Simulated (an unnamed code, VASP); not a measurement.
**TaGe2: VASP beside the unnamed code**

```
CELL_PARAMETERS angstrom
2.90839 0.00000 0.00000
-1.45420 2.51874 0.00000
0.00000 0.00000 33.21313
ATOMIC_POSITIONS crystal
Ta 0.00000 0.00000 0.27098
Ge 0.66667 0.33333 0.34183
Ge 0.33333 0.66667 0.20012
```

The cell was built by a generator and needn't be a form met in nature.

Alike in both runs: task single point; functional PBE; k mesh 18 × 18 × 1; occupations gaussian, width 0.1 eV; no spin polarisation.

|  | VASP | unnamed code |
| --- | --- | --- |
| version | VASP 6.6.1 | unnamed code |
| potentials or method | VASP PAW PBE potentials, release 64 (Ta_pv, Ge_d) | scalar-relativistic, plane waves, PAW |
| plane-wave cutoff (eV) | 520 | 420 |
| valence electrons in the cell | 39 | 41 |

|  | VASP | unnamed code | unnamed code less VASP |
| --- | --- | --- | --- |
| gap on the k mesh at the Fermi level (eV) | none | none | - |
| rms of the force components (eV/Å) | 0.005 | 0.000 | -0.0045 |

Atom by atom the forces differ by 0.004 eV/Å (rms over components). A gap of «none» marks a metal or a gap that the smearing closes. The two sets of potentials don't hold the same shells in valence. The unnamed code warned: «xc_potential_rough_in_thin_density».

The runs have no spin-orbit coupling, so splittings on Ta are missing.

Run times:

|  | VASP | unnamed code |
| --- | --- | --- |
| wall time | not given | 116 s |
| run on | 1 core | 1 thread |
| processor | Intel Xeon Platinum 8488C (Sapphire Rapids) | Arm Neoverse N1 |
| launch command | `mpirun -np 1 vasp_std > vasp.out` | `dft run input.yaml --threads 1 --pin off --max-ram 2048MiB --backend cpu --events-out ev --progress --plain --runs-dir out` |

Each time is that of a single run on a host shared with other jobs, which can slow it. A run may also have computed things that aren't shown. The unnamed code was a development build. These times show the scale of the cost.
